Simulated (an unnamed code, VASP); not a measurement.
# Sb in two plane-wave programs, part 2 of 2

One calculation is typed for both programs; each brings its own data sets. How far apart do they land? The cell is taken from a series of runs on this material, whose earlier steps may have relaxed, scaled, displaced or heated it; both programs get it as it stands.

VASP 6.6.1 and the unnamed code.

So far: The starting structure; the unnamed code: zone-centre phonons, PBE.

## Step 3: VASP: zone-centre phonons, PBE

Level of this step: PBE; plane waves and PAW (Sb) (VASP).

The same cell, functional and mesh now go to VASP, with its own data sets.

Lines of VASP's logs that name or quote its potential files are left out.

File INCAR:

```
SYSTEM = Sb
PREC = Accurate
ENCUT = 500
EDIFF = 1E-08
NELM = 120
ISMEAR = 0
SIGMA = 0.01
LREAL = .FALSE.
ALGO = Normal
GGA = PE
NBANDS = 11
LORBIT = 11
LWAVE = .FALSE.
LCHARG = .FALSE.
ISIF = 2
IBRION = 8
LASPH = .TRUE.
GGA_COMPAT = .FALSE.
EFERMI = MIDGAP
NELMDL = -8
KPAR = 2
```

File POSCAR:

```
Sb
1.0
    4.1231052764      0.0000000000      0.0000000000
   -2.0615526382      3.5707139118      0.0000000000
    0.0000000000      0.0000000000     27.0800000000
Sb
2
Direct
    0.3333333334      0.6666666668      0.3994385647
    0.6666666668      0.3333333334      0.3391138725
```

File KPOINTS:

```
Automatic mesh
0
Gamma
9 9 1
0 0 0
```

Potentials, in the order of the species: Sb (PBE family, release 64).

Started as:

```
$ mpirun -np 2 vasp_std
```

Numbers of over 12 decimals in the logs are rounded to 6 here.

The log of the run:

```text
[banner, memory and clock lines left out]
running    2 mpi-ranks, on    1 nodes
 distrk:  each k-point on    1 cores,    2 groups
 distr:  one band on    1 cores,    1 groups

 POSCAR found type information on POSCAR Sb
 POSCAR found :  1 types and       2 ions
 LDA part: xc-table for (Slater+PW92), standard interpolation
 POSCAR, INCAR and KPOINTS ok, starting setup
 FFT: planning ... GRIDC
 FFT: planning ... GRID_SOFT
 FFT: planning ... GRID
 WAVECAR not read
 entering main loop
       N       E                     dE             d eps       ncg     rms          rms(c)
DAV:   1     0.572617749430E+02    0.57262E+02   -0.24403E+03   264   0.537E+02
DAV:   2    -0.310332281283E+01   -0.60365E+02   -0.55465E+02   394   0.855E+01
DAV:   3    -0.810006404715E+01   -0.49967E+01   -0.49858E+01   417   0.335E+01
DAV:   4    -0.814705810065E+01   -0.46994E-01   -0.46973E-01   336   0.407E+00
DAV:   5    -0.814850935530E+01   -0.14513E-02   -0.14512E-02   362   0.823E-01
DAV:   6    -0.814857493845E+01   -0.65583E-04   -0.65583E-04   347   0.136E-01
DAV:   7    -0.814857769765E+01   -0.27592E-05   -0.27592E-05   389   0.238E-02
DAV:   8    -0.814857776976E+01   -0.72108E-07   -0.71972E-07   355   0.297E-03    0.293E+00
DAV:   9    -0.812230434734E+01    0.26273E-01   -0.12991E-02   294   0.591E-01    0.182E+00
DAV:  10    -0.810459527291E+01    0.17709E-01   -0.34353E-02   309   0.956E-01    0.101E-01
DAV:  11    -0.810455062241E+01    0.44651E-04   -0.17573E-03   333   0.222E-01    0.399E-02
DAV:  12    -0.810437632317E+01    0.17430E-03   -0.29354E-04   353   0.873E-02    0.205E-02
DAV:  13    -0.810436446879E+01    0.11854E-04   -0.48441E-05   312   0.317E-02    0.119E-02
DAV:  14    -0.810438504956E+01   -0.20581E-04   -0.33726E-05   299   0.207E-02    0.638E-03
[...]
DAV:  18    -0.810459866436E+01   -0.22353E-04   -0.11384E-06   345   0.291E-03    0.571E-04
DAV:  19    -0.810460658158E+01   -0.79172E-05   -0.27014E-07   367   0.139E-03    0.445E-04
DAV:  20    -0.810461146330E+01   -0.48817E-05   -0.12324E-07   292   0.840E-04    0.217E-04
DAV:  21    -0.810461334928E+01   -0.18860E-05   -0.40757E-08   312   0.490E-04    0.859E-05
DAV:  22    -0.810461418384E+01   -0.83456E-06   -0.19994E-08   335   0.290E-04    0.484E-05
DAV:  23    -0.810461426969E+01   -0.85855E-07   -0.33078E-10   350   0.740E-05    0.148E-05
DAV:  24    -0.810461432194E+01   -0.52248E-07    0.78742E-11   309   0.547E-05    0.622E-06
DAV:  25    -0.810461432605E+01   -0.41099E-08    0.80910E-10   233   0.119E-05
   1 F= -.81046143E+01 E0= -.81046143E+01  d E =0.000000E+00
 Linear response reoptimize wavefunctions to high precision
DAV:   1    -0.810461432817E+01   -0.21170E-08    0.81638E-10   284   0.792E-06
DAV:   2    -0.810461432815E+01    0.15916E-10    0.81527E-10   216   0.141E-06
 Linear response DOF=           2
 Linear response progress:
  Degree of freedom:   1/  2
       N       E                     dE             d eps       ncg     rms          rms(c)
RMM:   1    -0.237143203628E-01   -0.23714E-01    0.21975E-02  1919   0.112E+00
RMM:   2    -0.231907560664E-01    0.52356E-03   -0.18162E-03  1452   0.240E-01    0.475E-02
RMM:   3    -0.231520561794E-01    0.38700E-04   -0.88398E-05  1422   0.537E-02    0.267E-02
RMM:   4    -0.231212993235E-01    0.30757E-04   -0.15845E-05  1528   0.228E-02    0.467E-03
RMM:   5    -0.231161975714E-01    0.51018E-05    0.92371E-07  1572   0.687E-03    0.162E-03
RMM:   6    -0.231127480946E-01    0.34495E-05    0.12733E-06  1617   0.214E-03    0.376E-04
RMM:   7    -0.231121281536E-01    0.61994E-06    0.39858E-07  1683   0.645E-04    0.164E-04
RMM:   8    -0.231117707990E-01    0.35735E-06    0.68284E-09  1650   0.273E-04    0.213E-05
RMM:   9    -0.231118252355E-01   -0.54436E-07    0.81068E-09  1739   0.811E-05    0.122E-05
RMM:  10    -0.231118461873E-01   -0.20952E-07    0.12437E-08  1646   0.393E-05    0.195E-06
RMM:  11    -0.231118472972E-01   -0.11099E-08    0.67161E-09  1790   0.121E-05    0.104E-06
 first order change of Fermi-energy  -0.96181E+00
 force on displaced ion       1 direction 1 :  -5.806  -0.002  -0.000
 Linear response progress:
  Degree of freedom:   2/  2
       N       E                     dE             d eps       ncg     rms          rms(c)
RMM:   1    -0.425119111843E-01   -0.42512E-01    0.28344E-02   509   0.113E+00
RMM:   2    -0.419452318201E-01    0.56668E-03   -0.16770E-03   445   0.238E-01    0.726E-02
RMM:   3    -0.416715318476E-01    0.27370E-03   -0.17645E-04   478   0.696E-02    0.423E-02
RMM:   4    -0.414549347447E-01    0.21660E-03   -0.15491E-04   492   0.534E-02    0.127E-02
RMM:   5    -0.414426971713E-01    0.12238E-04   -0.64083E-06   479   0.142E-02    0.796E-03
RMM:   6    -0.414611371264E-01   -0.18440E-04   -0.18906E-06   494   0.708E-03    0.301E-03
RMM:   7    -0.414672233760E-01   -0.60862E-05   -0.32131E-07   492   0.280E-03    0.772E-04
RMM:   8    -0.414766538029E-01   -0.94304E-05   -0.10039E-06   503   0.313E-03    0.517E-04
RMM:   9    -0.414782496271E-01   -0.15958E-05   -0.39106E-08   490   0.630E-04    0.366E-04
RMM:  10    -0.414816657953E-01   -0.34162E-05   -0.20882E-07   494   0.104E-03    0.167E-04
RMM:  11    -0.414820032110E-01   -0.33742E-06   -0.18915E-08   516   0.302E-04    0.135E-04
RMM:  12    -0.414822865205E-01   -0.28331E-06   -0.98770E-08   533   0.567E-04    0.414E-05
RMM:  13    -0.414823303583E-01   -0.43838E-07   -0.76611E-09   525   0.152E-04    0.522E-05
RMM:  14    -0.414825011629E-01   -0.17080E-06   -0.20426E-08   533   0.231E-04    0.315E-05
RMM:  15    -0.414825116203E-01   -0.10457E-07   -0.56309E-10   508   0.431E-05    0.127E-05
RMM:  16    -0.414825752626E-01   -0.63642E-07   -0.15789E-09   519   0.595E-05    0.575E-06
RMM:  17    -0.414825973211E-01   -0.22059E-07   -0.14622E-09   515   0.174E-05    0.654E-06
RMM:  18    -0.414825764643E-01    0.20857E-07   -0.20159E-09   508   0.139E-05    0.121E-06
RMM:  19    -0.414825819208E-01   -0.54565E-08   -0.26964E-09   459   0.450E-06    0.136E-06
 first order change of Fermi-energy   0.20810E+01
 force on displaced ion       1 direction 3 :  -0.000   0.000  -9.116
 Linear response finished
```

From OUTCAR (step 3):

```text
ion  position               nearest neighbor table
   1  0.333  0.667  0.399-   2 2.89   2 2.89   2 2.89
   2  0.667  0.333  0.339-   1 2.89   1 2.89   1 2.89

  LATTYP: Found a hexagonal cell.
 ALAT       =     4.1231052764
 C/A-ratio  =     6.5678652823

 Subroutine GETGRP returns: Found 12 space group operations
 (whereof  6 operations were pure point group operations)

The static configuration has the point symmetry C_3v.
 The point group associated with its full space group is D_3d.

 Found     12 irreducible k-points:

   k-points           NKPTS =     12   k-points in BZ     NKDIM =     12   number of bands    NBANDS=     11

   dimension x,y,z NGX =    30 NGY =   30 NGZ =  200
   dimension x,y,z NGXF=    60 NGYF=   60 NGZF=  400

   ENCUT  =  500.0 eV  36.75 Ry    6.06 a.u.   7.52  7.52 49.37*2*pi/ulx,y,z

   NELECT =      10.0000    total number of electrons

 k-points in reciprocal lattice and weights: Automatic mesh
   0.00000000  0.00000000  0.00000000       0.012
   0.11111111  0.00000000  0.00000000       0.074
   0.22222222  0.00000000  0.00000000       0.074
   0.33333333  0.00000000  0.00000000       0.074
   0.44444444  0.00000000  0.00000000       0.074
   0.11111111  0.11111111  0.00000000       0.074
   0.22222222  0.11111111  0.00000000       0.148
   0.33333333  0.11111111  0.00000000       0.148
   0.44444444  0.11111111  0.00000000       0.074
   0.22222222  0.22222222  0.00000000       0.074
   0.33333333  0.22222222  0.00000000       0.148
   0.33333333  0.33333333  0.00000000       0.025

 average (electrostatic) potential at core
       1 -95.3841       2 -95.3841

  Total        0.0325989      0.0325989      0.1326488      0.0000000      0.0000000      0.0000000
  in kB        0.1310042      0.1310042      0.5330720      0.0000000      0.0000000      0.0000000
  external PRESSURE =       0.2650268 kB  Pullay stress =       0.0000000 kB

  energy-cutoff  :      500.00
  volume of cell :      398.68
      direct lattice vectors                 reciprocal lattice vectors
     4.123105276  0.000000000  0.000000000     0.242535646  0.140028020  0.000000000
    -2.061552638  3.570713912  0.000000000     0.000000000  0.280056041  0.000000000
     0.000000000  0.000000000 27.080000000     0.000000000  0.000000000  0.036927622

 POSITION                                       TOTAL-FORCE (eV/Angst)
 -----------------------------------------------------------------------------------
      0.00000      2.38048     10.81680        -0.000000     -0.000000      0.082395
      2.06155      1.19024      9.18320         0.000000      0.000000     -0.082395
 -----------------------------------------------------------------------------------
    total drift:                               -0.000000     -0.000000      0.000002

 Eigenvectors and eigenvalues of the dynamical matrix
 ----------------------------------------------------

   1 f  =    6.049736 THz    38.011614 2PiTHz  201.797481 cm-1    25.019688 meV
             X         Y         Z           dx          dy          dz
      0.000000  2.380476 10.816796    -0.000000    0.000000    0.707107
      2.061553  1.190238  9.183204     0.000000   -0.000000   -0.707107

   2 f  =    4.827909 THz    30.334647 2PiTHz  161.041712 cm-1    19.966619 meV
             X         Y         Z           dx          dy          dz
      0.000000  2.380476 10.816796    -0.707107   -0.000000   -0.000000
      2.061553  1.190238  9.183204     0.707107    0.000000   -0.000000

   3 f  =    4.827909 THz    30.334647 2PiTHz  161.041712 cm-1    19.966619 meV
             X         Y         Z           dx          dy          dz
      0.000000  2.380476 10.816796     0.000000   -0.707107   -0.000000
      2.061553  1.190238  9.183204    -0.000000    0.707107   -0.000000

   4 f  =    0.000000 THz     0.000000 2PiTHz    0.000002 cm-1     0.000000 meV
             X         Y         Z           dx          dy          dz
      0.000000  2.380476 10.816796    -0.640624    0.267607   -0.134117
      2.061553  1.190238  9.183204    -0.640624    0.267607   -0.134117

   5 f/i=    0.000000 THz     0.000000 2PiTHz    0.000001 cm-1     0.000000 meV
             X         Y         Z           dx          dy          dz
      0.000000  2.380476 10.816796    -0.256149   -0.326166    0.572716
      2.061553  1.190238  9.183204    -0.256149   -0.326166    0.572716

   6 f/i=    0.000000 THz     0.000000 2PiTHz    0.000002 cm-1     0.000000 meV
             X         Y         Z           dx          dy          dz
      0.000000  2.380476 10.816796    -0.154883   -0.567452   -0.392440
      2.061553  1.190238  9.183204    -0.154883   -0.567452   -0.392440

 ELASTIC MODULI CONTR FROM IONIC RELAXATION (kBar)
 Direction    XX          YY          ZZ          XY          YZ          ZX
 --------------------------------------------------------------------------------
 XX         -29.9962    -11.4541    -44.7727      0.0000    -22.6538      0.0000
 YY         -11.4541    -29.9962    -44.7727     -0.0000     22.6538     -0.0000
 ZZ         -44.7727    -44.7727    -96.7228     -0.0000     -0.0000      0.0000
 XY           0.0000     -0.0000     -0.0000     -9.2710      0.0000    -23.3340
 YZ         -22.6538     22.6538     -0.0000      0.0000    -55.3545      0.0000
 ZX           0.0000     -0.0000      0.0000    -23.3340      0.0000    -58.7285
 --------------------------------------------------------------------------------
```

## Step 4: Side by side

Known differences besides the potentials themselves: fixed occupations in the unnamed code, narrow Gaussian smearing in VASP; the unnamed code cuts the interaction across the vacuum, VASP repeats the sheet without a dipole correction; VASP's run holds the zone centre alone; the data sets hold 30 valence electrons in the unnamed code (on its default PAW (the set named soft_2) files) and 10 in VASP; the cutoff is 420 eV in the unnamed code and 500 eV in VASP. Total energies have different zeros and are not compared.

Compared:

```tsv
quantity	unnamed code	VASP	difference
optical mode 1 to 2 (cm⁻¹)	159.0	161.0	-1.29 %
optical mode 3 (cm⁻¹)	198.4	201.8	-1.68 %
```

Modes are paired by rising frequency, not by their patterns, so a pair may set unlike modes beside each other; they are those without the splitting of longitudinal modes. Where the cell holds vacuum, a pressure given here is an average over it and none of the material.

## Step 5: Summary of results

| Quantity | Value |
| --- | --- |
| r.m.s. difference of the optical zone-centre modes, each program's sorted by frequency (zone-centre phonons, PBE) | 2.6 cm⁻¹ |
| difference in optical mode 3 (zone-centre phonons, PBE) | -1.7 % |

**Reading.** The r.m.s. difference of the optical zone-centre modes, each program's sorted by frequency is 2.6 cm⁻¹ (zone-centre phonons, PBE). The data sets hold unlike numbers of valence electrons (30 in the unnamed code and 10 in VASP), so part of the differences may come from the potentials. Among the rows given in per cent, the largest difference of the zone-centre phonons, PBE pair is in optical mode 3, -1.7 %. How closely two codes agree says nothing of how well the functional describes the real material.

[Lines on the potential files, build, host, timing and source positions are cut from VASP's logs without a mark.]

[Logs are printed without paths, hosts, clocks, repeated set-up lines and the standing remarks that a program may print on its own settings, such as how far it seeks lower states.]

[Hosts, paths, dates, database ids (printed as entryN), source tags and the programs' standing remarks are cut or masked in the printed files.]

[VASP runs that did not converge can be left out without a line of their own.]
